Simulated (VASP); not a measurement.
# SbPd4 (Im-3m) in VASP: notebook

Runs on SbPd4. Level: PBE. Tasks: single point, relaxation of cell and atoms.

Everything below comes from runs of VASP 6.6.1. Logs are shortened: lines on timing, memory, paths and dates and some standing lists are left out, and cuts for length are marked.

## (1) The cell of the first run

The structure is cubic, space group Im-3m (No. 229). Conventional cell: a = 5.929 Å, b = 5.929 Å, c = 5.929 Å, α = 90.00°, β = 90.00°, γ = 90.00°. Sb (site symmetry m-3m) has 8 Pd at 2.57 Å as nearest neighbours. Around Pd (site symmetry -3m) lie 2 Sb at 2.57 Å.

The cell was built by a generator and needn't be a form met in nature.

## (2) Single point, PBE (species swapped into the Hg4Pt type (Im-3m, No. 229))

Input file INCAR:

```
PREC     = Accurate       # precision mode
ENCUT    = 520            # plane-wave cutoff, eV
EDIFF    = 1E-6           # SCF threshold, eV
ISMEAR   = 0              # smearing method
SIGMA    = 0.1            # smearing width, eV
LREAL    = False          # projectors in reciprocal space
LASPH    = True           # aspherical terms in the spheres
NELM     = 100            # most SCF steps
ALGO     = Fast           # electronic algorithm
ISIF     = 2              # what is computed and relaxed
LWAVE    = False          # write WAVECAR
LCHARG   = False          # write CHGCAR
GGA      = PE             # functional
NBANDS   = 30             # bands
```

Input file KPOINTS:

```
Automatic mesh
0
Gamma
  10 10 10
```

Input file POSCAR:

```
SbPd4
1.0
   -2.9645221418      2.9645221418      2.9645221418
    2.9645221418     -2.9645221418      2.9645221418
    2.9645221418      2.9645221418     -2.9645221418
Sb Pd
1 4
Direct
    0.0000000000      0.0000000000      0.0000000000
    0.5000000000      0.5000000000      0.5000000000
    0.5000000000      0.0000000000      0.0000000000
    0.0000000000      0.0000000000      0.5000000000
    0.0000000000      0.5000000000      0.0000000000
```

Potentials or basis: VASP PAW PBE potentials, release 64 (Sb, Pd).

On the command line:

```console
> cat potpaw_PBE.64/Sb/POTCAR potpaw_PBE.64/Pd/POTCAR > POTCAR
> mpirun -np 1 vasp_std > vasp.out
```

OUTCAR:

```text
PREC = Accurate
   ENCUT = 520
   EDIFF = 1E-6
   ISMEAR = 0
   LREAL = False
   LASPH = True
   NELM = 100
   ISIF = 2
   GGA = PE

 ion  position               nearest neighbor table
   1  0.000  0.000  0.000-   2 2.57   3 2.57   4 2.57   5 2.57   4 2.57   5 2.57   3 2.57   2 2.57

   2  0.500  0.500  0.500-   1 2.57   1 2.57   4 2.96   5 2.96   3 2.96   5 2.96   4 2.96   3 2.96

   3  0.500  0.000  0.000-   1 2.57   1 2.57   4 2.96   5 2.96   2 2.96   2 2.96   4 2.96   5 2.96

   4  0.000  0.000  0.500-   1 2.57   1 2.57   3 2.96   5 2.96   2 2.96   5 2.96   3 2.96   2 2.96

   5  0.000  0.500  0.000-   1 2.57   1 2.57   3 2.96   4 2.96   2 2.96   4 2.96   2 2.96   3 2.96

  LATTYP: Found a body centered cubic cell.
 ALAT       =     5.9290442836

  Lattice vectors:

 A1 = (  -2.9645221418,   2.9645221418,   2.9645221418)
 A2 = (   2.9645221418,  -2.9645221418,   2.9645221418)
 A3 = (   2.9645221418,   2.9645221418,  -2.9645221418)

Analysis of symmetry for initial positions (statically):
=====================================================================
 Subroutine PRICEL returns:
 Original cell was already a primitive cell.

 Routine SETGRP: Setting up the symmetry group for a
 body centered cubic supercell.

 Subroutine GETGRP returns: Found 48 space group operations
 (whereof 48 operations were pure point group operations)
 out of a pool of 48 trial point group operations.

The static configuration has the point symmetry O_h .

Analysis of symmetry for dynamics (positions and initial velocities):
=====================================================================
 Subroutine PRICEL returns:
 Original cell was already a primitive cell.

 Routine SETGRP: Setting up the symmetry group for a
 body centered cubic supercell.

 Subroutine GETGRP returns: Found 48 space group operations
 (whereof 48 operations were pure point group operations)
 out of a pool of 48 trial point group operations.

The dynamic configuration has the point symmetry O_h .

 Subroutine INISYM returns: Found 48 space group operations
 (whereof 48 operations are pure point group operations),
 and found     1 'primitive' translations

----------------------------------------------------------------------------------------

                                     Primitive cell

  volume of cell :     104.2135

  direct lattice vectors                    reciprocal lattice vectors
    -2.964522142  2.964522142  2.964522142     0.000000000  0.168661247  0.168661247
     2.964522142 -2.964522142  2.964522142     0.168661247  0.000000000  0.168661247
     2.964522142  2.964522142 -2.964522142     0.168661247  0.168661247  0.000000000

  length of vectors
     5.134702970  5.134702970  5.134702970     0.238523022  0.238523022  0.238523022

  position of ions in fractional coordinates (direct lattice)
     0.000000000  0.000000000  0.000000000
     0.500000000  0.500000000  0.500000000
     0.500000000  0.000000000  0.000000000
     0.000000000  0.000000000  0.500000000
     0.000000000  0.500000000  0.000000000

  ion indices of the primitive-cell ions
   primitive index   ion index
                 1           1
                 2           2
                 3           3
                 4           4
                 5           5

----------------------------------------------------------------------------------------

 KPOINTS: Automatic mesh

Automatic generation of k-mesh.
 Grid dimensions read from file:
 generate k-points for:   10   10   10

 Generating k-lattice:

  Cartesian coordinates                     Fractional coordinates (reciprocal lattice)
     0.000000000  0.016866125  0.016866125     0.100000000  0.000000000  0.000000000
     0.016866125  0.000000000  0.016866125     0.000000000  0.100000000  0.000000000
     0.016866125  0.016866125  0.000000000     0.000000000  0.000000000  0.100000000

  Length of vectors
     0.023852302  0.023852302  0.023852302

  Shift w.r.t. Gamma in fractional coordinates (k-lattice)
     0.000000000  0.000000000  0.000000000

 Subroutine IBZKPT returns following result:
 ===========================================

 Found     47 irreducible k-points:

 Following reciprocal coordinates:
            Coordinates               Weight
  0.000000  0.000000  0.000000      1.000000
  0.100000  0.000000  0.000000     12.000000
  0.200000  0.000000  0.000000     12.000000
  0.300000  0.000000  0.000000     12.000000
  0.400000  0.000000  0.000000     12.000000
  0.500000  0.000000  0.000000      6.000000
[... 16 lines left out ...]
  0.300000  0.300000  0.100000      8.000000
 -0.300000  0.300000  0.100000     24.000000
 [... further k-points ...]
   k-points           NKPTS =     47   k-points in BZ     NKDIM =     47   number of bands    NBANDS=     30
   number of dos      NEDOS =    301   number of ions     NIONS =      5
   total plane-waves  NPLWV =  64000
   dimension x,y,z NGX =    40 NGY =   40 NGZ =   40
   dimension x,y,z NGXF=    80 NGYF=   80 NGZF=   80
   ions per type =               1   4
   NGX,Y,Z   is equivalent  to a cutoff of  12.95, 12.95, 12.95 a.u.
   NGXF,Y,Z  is equivalent  to a cutoff of  25.90, 25.90, 25.90 a.u.
 SYSTEM =  unknown system
   PREC   = accura    normal or accurate (medium, high low for compatibility)
   ISTART =      0    job   : 0-new  1-cont  2-samecut
   ICHARG =      2    charge: 1-file 2-atom 10-const
   ISPIN  =      1    spin polarized calculation?
   LNONCOLLINEAR =      F non collinear calculations
   LSORBIT =      F    spin-orbit coupling
   LASPH  =      T    aspherical Exc in radial PAW
   ENCUT  =  520.0 eV  38.22 Ry    6.18 a.u.   9.55  9.55  9.55*2*pi/ulx,y,z
   NELM   =    100;   NELMIN=  2; NELMDL= -5     # of ELM steps
   EDIFF  = 0.1E-05   stopping-criterion for ELM
   LREAL  =      F    real-space projection
   EDIFFG = 0.1E-04   stopping-criterion for IOM
   NSW    =      0    number of steps for IOM
   IBRION =     -1    ionic relax: 0-MD 1-quasi-New 2-CG
   NFREE  =      0    steps in history (QN), initial steepest desc. (CG)
   ISIF   =      2    stress and relaxation
   ISYM   =      2    0-nonsym 1-usesym 2-fastsym
   POTIM  = 0.5000    time-step for ionic-motion
   TEBEG  =    0.0;   TEEND  =   0.0 temperature during run
   PSTRESS=    0.0 pullay stress
   NELECT =      45.0000    total number of electrons
   NUPDOWN=      -1.0000    fix difference up-down
   EMIN   =  10.00;   EMAX   =-10.00  energy-range for DOS
   EFERMI =   0.00;   METHOD = LEGACY
   ISMEAR =     0;   SIGMA  =   0.10  broadening in eV -4-tet -1-fermi 0-gaus
   EFERMI_NEDOS =   21; number of points for ismear=-14 and -15
   IALGO  =     68    algorithm
   IMIX   =      4    mixing-type and parameters
     AMIX     =   0.40;   BMIX     =  1.00
     AMIX_MAG =   1.60;   BMIX_MAG =  1.00
  volume/ion in A,a.u.               =      20.84       140.65
  Fermi-wavevector in a.u.,A,eV,Ry     =   1.237383  2.338316 20.832123  1.531118
  Thomas-Fermi vector in A             =   2.371953
   LORBIT       =      0    0 simple, 1 ext, 2 COOP (PROOUT), +10 PAW based schemes
   GGA     = PE    functional components
   LHFCALC =     F    Hartree Fock is set to
   AEXX    =    0.0000 exact exchange contribution
   IVDW    =     0    specifies the selected vdW correction
   LEPSILON=     F    determine dielectric tensor
   LRPA    =     F    only Hartree local field effects (RPA)
 non-spin polarized calculation
 RMM-DIIS sequential band-by-band and
 Gauss-broadening in eV      SIGMA  =   0.10
  energy-cutoff  :      520.00
  volume of cell :      104.21
 maximum number of plane-waves:      2838
 NGX is ok and might be reduce to    40
   NGX = 19   NGY = 19   NGZ = 19

 number of electron      45.0000015 magnetization

 Free energy of the ion-electron system (eV)
  ---------------------------------------------------
  ext. energy  EPLUGINS =         0.00000000
  ---------------------------------------------------
  free energy    TOTEN  =       -24.45357796 eV

  energy without entropy =      -24.42882267  energy(sigma->0) =      -24.44120031

 E-fermi :   6.4844     XC(G=0): -10.9228

 val. band max:        6.4841418778   @ k =   0.3000   0.1000   0.1000
 cond. band min:       6.4933022565   @ k =   0.4000   0.1000   0.1000
 fundamental gap:      0.0091603787
 Fermi energy:         6.4843766360

 k-point     1 :       0.0000    0.0000    0.0000
  band No.  band energies     occupation
      1      -4.7887      2.00000
      2       2.6850      2.00000
      3       2.6850      2.00000
      4       2.7312      2.00000
      5       3.3892      2.00000
      6       3.3892      2.00000
[... 22 lines left out ...]
     29      12.5090      0.00000
     30      12.5090      0.00000

 k-point     2 :       0.1000    0.0000    0.0000
  band No.  band energies     occupation
      1      -4.7278      2.00000
      2       2.6773      2.00000
      3       2.6871      2.00000
      4       2.7936      2.00000
      5       3.1488      2.00000
      6       3.1875      2.00000
[... 22 lines left out ...]
     29      12.6055      0.00000
     30      13.0202      0.00000

 k-point     3 :       0.2000    0.0000    0.0000
  band No.  band energies     occupation
      1      -4.5576      2.00000
      2       2.3016      2.00000
      3       2.6542      2.00000
      4       2.6918      2.00000
      5       2.8994      2.00000
      6       3.0080      2.00000
[... 22 lines left out ...]
     29      12.9354      0.00000
     30      13.6659      0.00000

 k-point     4 :       0.3000    0.0000    0.0000
  band No.  band energies     occupation
      1      -4.3201      2.00000
      2       1.5653      2.00000
      3       2.2199      2.00000
      4       2.6206      2.00000
      5       3.0067      2.00000
      6       3.2938      2.00000
[... 616 lines left out ...]
     29      12.7492      0.00000
     30      14.2788      0.00000

 k-point    23 :       0.3000    0.3000    0.1000
  band No.  band energies     occupation
      1      -3.9556      2.00000
      2       1.3724      2.00000
      3       1.3724      2.00000
      4       2.2137      2.00000
      5       3.7281      2.00000
      6       3.7281      2.00000
[... 22 lines left out ...]
     29      13.8796      0.00000
     30      13.8796      0.00000

 k-point    24 :      -0.3000    0.3000    0.1000
  band No.  band energies     occupation
      1      -4.2563      2.00000
      2       1.5260      2.00000
      3       2.0194      2.00000
      4       2.4776      2.00000
      5       2.9918      2.00000
      6       3.3146      2.00000
[... 22 lines left out ...]
     29      13.3665      0.00000
     30      13.5690      0.00000

 [... further k-points ...]

------------------------ aborting loop because EDIFF is reached ----------------------------------------

  FORCE on cell =-STRESS in cart. coord.  units (eV):
  Direction    XX          YY          ZZ          XY          YZ          ZX
  --------------------------------------------------------------------------------------
  -------------------------------------------------------------------------------------
  Total       -0.0961022     -0.0961022     -0.0961022     -0.0000000      0.0000000      0.0000000
  in kB       -1.4774735     -1.4774735     -1.4774735     -0.0000000      0.0000000      0.0000000
  external PRESSURE =      -1.4774735 kB  Pullay stress =       0.0000000 kB

 VOLUME and BASIS-vectors are now :
 -----------------------------------------------------------------------------
  energy-cutoff  :      520.00
  volume of cell :      104.21
      direct lattice vectors                 reciprocal lattice vectors
    -2.964522142  2.964522142  2.964522142     0.000000000  0.168661247  0.168661247
     2.964522142 -2.964522142  2.964522142     0.168661247  0.000000000  0.168661247
     2.964522142  2.964522142 -2.964522142     0.168661247  0.168661247  0.000000000

 POSITION                                       TOTAL-FORCE (eV/Angst)
 -----------------------------------------------------------------------------------
      0.00000      0.00000      0.00000        -0.000000      0.000000      0.000000
      1.48226      1.48226      1.48226        -0.000000     -0.000000     -0.000000
     -1.48226      1.48226      1.48226         0.000000      0.000000      0.000000
      1.48226      1.48226     -1.48226         0.000000     -0.000000     -0.000000
      1.48226     -1.48226      1.48226         0.000000     -0.000000     -0.000000
 -----------------------------------------------------------------------------------
    total drift:                                0.000000     -0.000000      0.000000

  FREE ENERGIE OF THE ION-ELECTRON SYSTEM (eV)
  ---------------------------------------------------
  free  energy   TOTEN  =       -24.4535779602 eV

  energy  without entropy=      -24.4288226671  energy(sigma->0) =      -24.44120031
```

It took 88 s on 1 thread of AMD EPYC 9R45 (Zen 5), shared host; peak memory 0.28 GiB.

Results:

```
Free energy            : -24.4536 eV
Pressure               : -0.1 GPa
Band gap on the k mesh : none (metal or under the smearing width)
```

Spin-orbit coupling is left out, which matters for the levels of Sb.

## (3) Relaxation of cell and atoms, PBE (species swapped into the Hg4Pt type (Im-3m, No. 229))

Input file INCAR:

```
SYSTEM = SbPd4
PREC = Accurate ; ENCUT = 600
EDIFF = 1E-7 ; ISMEAR = 0
SIGMA = 0.1 ; LREAL = .False.
LASPH = .True. ; NELM = 80
ALGO = Fast ; ISIF = 3
LWAVE = .False. ; LCHARG = .False.
GGA = PE ; IBRION = 2
NSW = 100 ; EDIFFG = -0.01
```

Input file KPOINTS:

```
regular mesh
0
Gamma
  10 10 10
  0 0 0
```

POSCAR, as its differences from that of step 2:

```diff
@@ -2,5 +2,5 @@
 1.0
-   -2.9645221418      2.9645221418      2.9645221418
-    2.9645221418     -2.9645221418      2.9645221418
-    2.9645221418      2.9645221418     -2.9645221418
+   -2.9599755397      2.9599755397      2.9599755397
+    2.9599755397     -2.9599755397      2.9599755397
+    2.9599755397      2.9599755397     -2.9599755397
 Sb Pd
```

Potentials or basis: VASP PAW PBE potentials, release 64 (Sb, Pd).

On the command line:

```console
> cat potpaw_PBE.64/Sb/POTCAR potpaw_PBE.64/Pd/POTCAR > POTCAR
> mpirun -np 1 vasp_std > vasp.out
```

Run time: 4.2 min. Hardware: 1 thread of AMD EPYC 9R45 (Zen 5), shared host; peak memory 0.33 GiB.

The run converged. Its results:

| Property | Result |
| --- | --- |
| Free energy | -24.4533 eV |
| Relaxed volume | 20.80 Å³/atom |
| Relaxed cell | a = 5.131 Å, b = 5.131 Å, c = 5.131 Å, α = 109.47°, β = 109.47°, γ = 109.47° |
| Space group after relaxing (to 0.05 Å) | Im-3m (No. 229) |
| Energy gained by relaxing | 0.0 meV/atom |
| Ionic steps | 3 |
| Pressure after relaxing | 0.0 GPa |
| Band gap on the k mesh | none (metal or under the smearing width) |

The path:
| step | energy change (eV) | largest force (eV/Å) | pressure (GPa) | volume (Å³) |
| --- | --- | --- | --- | --- |
| 1 | 0.0000 | 0.0000 | 0.31 | 103.73 |
| 2 | 0.0001 | 0.0000 | -0.31 | 104.34 |
| 3 | -0.0002 | 0.0000 | 0.02 | 103.99 |

Final structure:
```
Sb Pd
1.0
    -2.96239    2.96239    2.96239
     2.96239   -2.96239    2.96239
     2.96239    2.96239   -2.96239
Sb Pd
1 4
Direct
  0.00000 0.00000 0.00000
  0.50000 0.50000 0.50000
  0.50000 0.00000 0.00000
  0.00000 0.00000 0.50000
  0.00000 0.50000 0.00000
```

Levels at points of the mesh, in eV from the Fermi level:
```csv
k point,band 18,band 19,band 20,band 21,band 22,band 23,band 24,band 25,band 26,band 27
"(0.00, 0.00, 0.00)",-1.40,-0.78,-0.78,-0.78,-0.14,-0.14,-0.14,3.33,4.24,4.24
"(0.50, 0.00, 0.00)",-1.40,-1.33,-1.03,-1.01,-0.95,0.22,1.24,1.45,3.03,5.64
"(0.50, 0.50, 0.50)",-0.68,-0.68,-0.05,-0.05,0.43,0.43,1.45,1.45,1.45,6.49
```

## (4) Single point, PBE (species swapped into the Hg4Pt type (Im-3m, No. 229))

Input file INCAR:

```
  ALGO = Normal
  EDIFF = 1E-6
  ENCUT = 520
  GGA = PE
  ISIF = 2
  ISMEAR = 0
  LASPH = T
  LCHARG = F
  LREAL = F
  LWAVE = F
  NBANDS = 30
  NELM = 100
  PREC = Accurate
  SIGMA = 0.1
```

Input file KPOINTS:

```
k-points
0
Gamma
  4 4 4
```

POSCAR, as its differences from that of step 3:

```diff
@@ -2,5 +2,5 @@
 1.0
-   -2.9599755397      2.9599755397      2.9599755397
-    2.9599755397     -2.9599755397      2.9599755397
-    2.9599755397      2.9599755397     -2.9599755397
+   -2.7724115700      2.7724115700      2.7724115700
+    2.7724115700     -2.7724115700      2.7724115700
+    2.7724115700      2.7724115700     -2.7724115700
 Sb Pd
```

On the command line:

```console
> cat potpaw_PBE.64/Sb/POTCAR potpaw_PBE.64/Pd/POTCAR > POTCAR
> mpirun -np 1 vasp_std > vasp.out
```

It took 13 s on 1 thread of AMD EPYC 9R45 (Zen 5), shared host; peak memory 0.18 GiB.

It converged, with:

* Free energy: -22.9069 eV
* Pressure: 32.3 GPa
* Band gap on the k mesh: none (metal or under the smearing width)

Levels at points of the mesh, in eV from the Fermi level:
| k point | band 19 | band 20 | band 21 | band 22 | band 23 | band 24 | band 25 | band 26 |
| --- | --- | --- | --- | --- | --- | --- | --- | --- |
| (0.00, 0.00, 0.00) | -0.89 | -0.89 | -0.89 | 0.00 | 0.00 | 0.00 | 4.37 | 4.37 |
| (0.50, 0.00, 0.00) | -1.65 | -1.27 | -1.23 | -1.15 | 0.46 | 1.82 | 1.88 | 3.74 |
| (0.50, 0.50, 0.50) | -0.72 | -0.13 | -0.13 | 0.13 | 0.13 | 2.08 | 2.08 | 2.08 |

Caveat: the k mesh is coarse (spacing up to 0.40 Å⁻¹), so the values aren't converged; the pressure on the cell as given is tens of GPa. Spin-orbit coupling is left out, which matters for the levels of Sb.

## (5) The runs side by side

| task | cell | k mesh | cutoff (eV) | mesh quality | gap on the mesh (eV) | pressure (GPa) |
| --- | --- | --- | --- | --- | --- | --- |
| single point | species swapped into the Hg4Pt type (Im-3m, No. 229) | 10 × 10 × 10 | 520 | not flagged | none | -0.1 |
| relaxation of cell and atoms | relaxed from: species swapped into the Hg4Pt type (Im-3m, No. 229) | 10 × 10 × 10 | 600 | not flagged | none | 0.0 |
| single point | species swapped into the Hg4Pt type (Im-3m, No. 229) | 4 × 4 × 4 | 520 | coarse | none | 32.3 |

Alike in all rows: level PBE; potentials or basis VASP PAW PBE potentials, release 64 (Sb, Pd); no spin polarisation; smearing gaussian 0.1 eV.

Caveats: some runs use coarse meshes; the pressure on the cell as given is tens of GPa (some runs).

Total energies depend on the potentials used, so only differences within one code and one set of settings carry meaning.
